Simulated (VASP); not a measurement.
These are PBE GGA, VASP's PBE PAW potentials (set 64) (plane waves; VASP) values and carry that method's errors.

VASP input:

File POSCAR:
```
MgB2
1
    1.5450000000    -2.6760180000     0.0000000000
    1.5450000000     2.6760180000     0.0000000000
    0.0000000000     0.0000000000     3.5200000000
Mg B
1 2
Direct
  0.0000000000   0.0000000000   0.0000000000
  0.3333330000   0.6666670000   0.5000000000
  0.6666670000   0.3333330000   0.5000000000
```

### KPOINTS
```
Automatic mesh
0
Gamma
 12 12 9
0 0 0
```

### INCAR
```
! general
SYSTEM  =MgB2
PREC    =Accurate
ENCUT   =400
LREAL   =F
LASPH   =T

! electronic loop
EDIFF   =1E-8
NELM    =100
ALGO    =Normal

! smearing
ISMEAR  =-1
SIGMA   =0.05

! functional
GGA     =PE

! ions
IBRION  =8
NSW     =1
ISIF    =2

! output
LWAVE   =F
LCHARG  =F

! other
LEPSILON=F
```

POTCAR, in this order: Mg B (PBE.64 set). Program: vasp_std.

What VASP printed:

File OSZICAR:
```
       N       E                     dE             d eps       ncg     rms          rms(c)
DAV:   1    -0.926701466127E-01   -0.92670E-01   -0.34223E+03  1656   0.666E+02
DAV:   2    -0.167827286839E+02   -0.16690E+02   -0.15743E+02  2288   0.924E+01
DAV:   3    -0.169796446063E+02   -0.19692E+00   -0.19331E+00  1792   0.116E+01
DAV:   4    -0.169800618028E+02   -0.41720E-03   -0.41719E-03  2472   0.470E-01
DAV:   5    -0.169800621502E+02   -0.34742E-06   -0.34749E-06  1848   0.746E-03    0.519E+00
DAV:   6    -0.155720480509E+02    0.14080E+01   -0.23470E+00  1656   0.835E+00    0.250E+00
DAV:   7    -0.153334456907E+02    0.23860E+00   -0.12351E+00  1760   0.596E+00    0.753E-01
DAV:   8    -0.153339694052E+02   -0.52371E-03   -0.11818E-01  1672   0.217E+00    0.375E-01
DAV:   9    -0.153262465344E+02    0.77229E-02   -0.25024E-02  1752   0.867E-01    0.579E-02
DAV:  10    -0.153261967263E+02    0.49808E-04   -0.13980E-03  2168   0.244E-01    0.260E-02
DAV:  11    -0.153261750165E+02    0.21710E-04   -0.12839E-04  1768   0.716E-02    0.251E-03
DAV:  12    -0.153261749308E+02    0.85704E-07   -0.20902E-06  1880   0.111E-02    0.997E-04
DAV:  13    -0.153261749312E+02   -0.39876E-09   -0.80084E-08  2208   0.214E-03
   1 F= -.15326175E+02 E0= -.15324063E+02  d E =-.422322E-02
 Linear response reoptimize wavefunctions
DAV:   1    -0.153261749240E+02    0.72584E-08   -0.10384E-08  1928   0.614E-04
DAV:   2    -0.153261749240E+02   -0.13983E-10   -0.13972E-10  1272   0.101E-04
 Linear response DOF=           4
 Linear response progress:
  Degree of freedom:   1/  4
       N       E                     dE             d eps       ncg     rms          rms(c)
RMM:   1    -0.184414335769E-02   -0.18441E-02   -0.19785E-03  6409   0.418E-01
RMM:   2    -0.170470195146E-02    0.13944E-03   -0.96560E-05  5493   0.774E-02    0.261E-02
RMM:   3    -0.169777082526E-02    0.69311E-05   -0.94656E-06  5629   0.227E-02    0.148E-02
RMM:   4    -0.170776666414E-02   -0.99958E-05   -0.11350E-05  5502   0.243E-02    0.251E-03
RMM:   5    -0.170813609077E-02   -0.36943E-06   -0.43712E-07  5785   0.508E-03    0.222E-04
RMM:   6    -0.170825793188E-02   -0.12184E-06   -0.27603E-08  5880   0.434E-04    0.106E-04
RMM:   7    -0.170831548914E-02   -0.57557E-07   -0.26986E-08  5915   0.136E-04    0.104E-05
RMM:   8    -0.170833927260E-02   -0.23783E-07   -0.48421E-09  6047   0.294E-05    0.417E-06
RMM:   9    -0.170834557100E-02   -0.62984E-08   -0.21343E-09  5888   0.887E-06    0.540E-07
 Linear response progress:
  Degree of freedom:   2/  4
       N       E                     dE             d eps       ncg     rms          rms(c)
RMM:   1    -0.316336875046E-02   -0.31634E-02    0.12101E-02  2895   0.673E-01
RMM:   2    -0.313711233754E-02    0.26256E-04   -0.11874E-04  2402   0.872E-02    0.541E-02
RMM:   3    -0.303881084986E-02    0.98301E-04   -0.13849E-04  2369   0.686E-02    0.229E-02
RMM:   4    -0.305987423877E-02   -0.21063E-04   -0.53255E-05  2432   0.422E-02    0.457E-03
RMM:   5    -0.305932604123E-02    0.54820E-06   -0.86299E-07  2468   0.955E-03    0.411E-04
RMM:   6    -0.305990827501E-02   -0.58223E-06   -0.11080E-08  2493   0.753E-04    0.195E-04
RMM:   7    -0.305985107114E-02    0.57204E-07   -0.19438E-09  2487   0.292E-04    0.206E-05
RMM:   8    -0.305989422943E-02   -0.43158E-07   -0.61121E-11  2552   0.386E-05    0.918E-06
RMM:   9    -0.305992923359E-02   -0.35004E-07   -0.23320E-11  2607   0.161E-05    0.648E-07
RMM:  10    -0.305992879701E-02    0.43659E-09    0.80307E-12  2085   0.413E-06    0.149E-07
 Linear response progress:
  Degree of freedom:   3/  4
       N       E                     dE             d eps       ncg     rms          rms(c)
RMM:   1    -0.464761182753E-01   -0.46476E-01    0.20309E-03 13072   0.143E+00
RMM:   2    -0.444000949518E-01    0.20760E-02   -0.10516E-03  9448   0.254E-01    0.188E-01
RMM:   3    -0.443395595974E-01    0.60535E-04   -0.69557E-04  9199   0.177E-01    0.918E-02
RMM:   4    -0.451194669671E-01   -0.77991E-03   -0.51703E-04  9340   0.150E-01    0.127E-02
RMM:   5    -0.451287004562E-01   -0.92335E-05   -0.12128E-06 10254   0.155E-02    0.114E-03
RMM:   6    -0.451331377361E-01   -0.44373E-05   -0.47210E-06 10405   0.195E-03    0.532E-04
RMM:   7    -0.451302194898E-01    0.29182E-05   -0.51347E-07 10484   0.791E-04    0.703E-05
RMM:   8    -0.451307907954E-01   -0.57131E-06   -0.33061E-07 10622   0.157E-04    0.356E-05
RMM:   9    -0.451305522651E-01    0.23853E-06   -0.15146E-07 10807   0.619E-05    0.479E-06
RMM:  10    -0.451306160261E-01   -0.63761E-07   -0.18146E-07 13383   0.218E-05    0.106E-06
RMM:  11    -0.451306119303E-01    0.40958E-08   -0.17824E-07 13628   0.142E-05    0.444E-07
RMM:  12    -0.451306125467E-01   -0.61637E-09   -0.17707E-07 13454   0.136E-05    0.569E-08
 Linear response progress:
  Degree of freedom:   4/  4
       N       E                     dE             d eps       ncg     rms          rms(c)
RMM:   1    -0.410056510968E-01   -0.41006E-01    0.42279E-02  4577   0.135E+00
RMM:   2    -0.414203387287E-01   -0.41469E-03   -0.41852E-04  3598   0.155E-01    0.123E-01
RMM:   3    -0.412724922681E-01    0.14785E-03   -0.53692E-04  3490   0.145E-01    0.561E-02
RMM:   4    -0.415875137539E-01   -0.31502E-03   -0.26621E-04  3743   0.993E-02    0.130E-02
RMM:   5    -0.415771185511E-01    0.10395E-04   -0.45445E-06  3863   0.174E-02    0.206E-03
RMM:   6    -0.415786421078E-01   -0.15236E-05    0.12622E-08  3976   0.294E-03    0.834E-04
RMM:   7    -0.415701816933E-01    0.84604E-05   -0.28732E-07  3684   0.117E-03    0.539E-05
RMM:   8    -0.415707133649E-01   -0.53167E-06   -0.11681E-07  4020   0.141E-04    0.265E-05
RMM:   9    -0.415706371770E-01    0.76188E-07   -0.24558E-08  3977   0.533E-05    0.133E-06
RMM:  10    -0.415706362658E-01    0.91122E-09   -0.82884E-09  4159   0.147E-05    0.732E-07
 Linear response finished
```

OUTCAR:
```
------------------------ aborting loop because EDIFF is reached ----------------------------------------

   1 f  =   20.488858 THz   128.735293 2PiTHz  683.434746 cm-1    84.735071 meV
             X         Y         Z           dx          dy          dz
      0.000000  0.000000  0.000000     0.000000   -0.000000   -0.000000
      1.545000  0.892008  1.760000     0.000000    0.000000   -0.707107
      1.545000 -0.892008  1.760000    -0.000000    0.000000    0.707107

   2 f  =   18.072697 THz   113.554103 2PiTHz  602.840277 cm-1    74.742635 meV
             X         Y         Z           dx          dy          dz
      0.000000  0.000000  0.000000    -0.000000   -0.000000   -0.000000
      1.545000  0.892008  1.760000    -0.707107    0.000000   -0.000000
      1.545000 -0.892008  1.760000     0.707107   -0.000000    0.000000

   3 f  =   18.072693 THz   113.554082 2PiTHz  602.840165 cm-1    74.742621 meV
             X         Y         Z           dx          dy          dz
      0.000000  0.000000  0.000000     0.000000   -0.000000   -0.000000
      1.545000  0.892008  1.760000    -0.000000   -0.707107   -0.000000
      1.545000 -0.892008  1.760000     0.000000    0.707107    0.000000

   4 f  =   11.803219 THz    74.161812 2PiTHz  393.713006 cm-1    48.814169 meV
             X         Y         Z           dx          dy          dz
      0.000000  0.000000  0.000000     0.000000   -0.000000    0.686159
      1.545000  0.892008  1.760000     0.000000    0.000000   -0.514386
      1.545000 -0.892008  1.760000    -0.000000    0.000000   -0.514386

   5 f  =    9.922479 THz    62.344774 2PiTHz  330.978273 cm-1    41.036057 meV
             X         Y         Z           dx          dy          dz
      0.000000  0.000000  0.000000    -0.687322    0.000000    0.000000
      1.545000  0.892008  1.760000     0.513609   -0.000000   -0.000000
      1.545000 -0.892008  1.760000     0.513609   -0.000000    0.000000

   6 f  =    9.922477 THz    62.344763 2PiTHz  330.978211 cm-1    41.036050 meV
             X         Y         Z           dx          dy          dz
      0.000000  0.000000  0.000000     0.000000    0.687322   -0.000000
      1.545000  0.892008  1.760000    -0.000000   -0.513609    0.000000
      1.545000 -0.892008  1.760000    -0.000000   -0.513609    0.000000

   7 f/i=    0.000273 THz     0.001712 2PiTHz    0.009091 cm-1     0.001127 meV
             X         Y         Z           dx          dy          dz
      0.000000  0.000000  0.000000     0.000000    0.000000    0.727452
      1.545000  0.892008  1.760000     0.000000   -0.000000    0.485187
      1.545000 -0.892008  1.760000     0.000000    0.000000    0.485187

   8 f/i=    0.016109 THz     0.101214 2PiTHz    0.537328 cm-1     0.066620 meV
             X         Y         Z           dx          dy          dz
      0.000000  0.000000  0.000000     0.000380   -0.726353   -0.000000
      1.545000  0.892008  1.760000     0.000254   -0.486010   -0.000000
      1.545000 -0.892008  1.760000     0.000254   -0.486010    0.000000

   9 f/i=    0.016109 THz     0.101214 2PiTHz    0.537329 cm-1     0.066620 meV
             X         Y         Z           dx          dy          dz
      0.000000  0.000000  0.000000     0.726353    0.000380    0.000000
      1.545000  0.892008  1.760000     0.486010    0.000254    0.000000
      1.545000 -0.892008  1.760000     0.486010    0.000254    0.000000

 ELASTIC MODULI CONTR FROM IONIC RELAXATION (kBar)
 Direction    XX          YY          ZZ          XY          YZ          ZX
 --------------------------------------------------------------------------------
 XX         -16.0440     16.0440      0.0000      0.0000      0.0000     -0.0000
 YY          16.0440    -16.0440     -0.0000     -0.0000     -0.0000      0.0000
 ZZ           0.0000     -0.0000     -0.0000     -0.0000     -0.0000      0.0000
 XY           0.0000     -0.0000     -0.0000    -16.0440      0.0000     -0.0000
 YZ           0.0000     -0.0000     -0.0000      0.0000     -0.0000      0.0000
 ZX          -0.0000      0.0000      0.0000     -0.0000      0.0000     -0.0000
 --------------------------------------------------------------------------------
```
(Selected blocks of OUTCAR.)

At this cut-off the stress carries a Pulay error, which pulls relaxed volumes low.

The structure is a typed MgB2 crystal (P6/mmm). The cell was not relaxed at this level. Modes 2 and 3 (E2g, in-plane boron stretching) couple strongly to the electrons at the Fermi level, so their frequency depends on k-mesh and smearing and isn't shown to be converged here. The run is one of a series of settings (EDIFF = 1E-8, IBRION = 8, LEPSILON = .FALSE., NSW = 1 against the base run), some of them coarse on purpose.
